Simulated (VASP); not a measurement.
Runs of VASP 6.6.1 on ReSe2. The cell holds a slab with vacuum, 3 atoms: a = 3.164 Å, b = 3.164 Å, c = 32.000 Å, α = 90.00°, β = 90.00°, γ = 120.00°. The cell was built by a generator and needn't be a form met in nature.

```tsv
task	spin	cell	gap on the mesh (eV)	moment (μB)	largest force (eV/Å)
single point	collinear, typed start	P-3m1, 92.46 Å³/atom	none	0.00	(a)
single point	off	biaxial strain +0.070, atoms relaxed	none	-	0.03
single point	off	P-3m1, 90.58 Å³/atom	none	-	0.05
single point	collinear, typed start	P-3m1, 90.58 Å³/atom	none	0.00	0.05
relaxation of the atoms	off	atoms relaxed from: biaxial strain +0.070, atoms relaxed	none	-	-
```

Alike in all rows: level PBE+D3(BJ); potentials or basis VASP PAW PBE potentials, release 64 (Re, Se); k mesh 15 × 15 × 1; cutoff (eV) 520; smearing gaussian 0.1 eV.

Question: Estimate the missing entries.

Answer: (a) 0.12.

A k mesh can miss the band edges, and the runs leave out spin-orbit coupling on Re, Se.

A gap of «none» marks a metal or a gap under the smearing width.

Cost: 5 timed runs behind this (inputs of 3 atoms) took 2.9 to 9.9 min of wall time each (median 5.8 min), on one MPI rank of Intel Xeon 6975P-C (Granite Rapids) or Intel Xeon Platinum 8488C (Sapphire Rapids). The hosts were shared, so the times are rough.
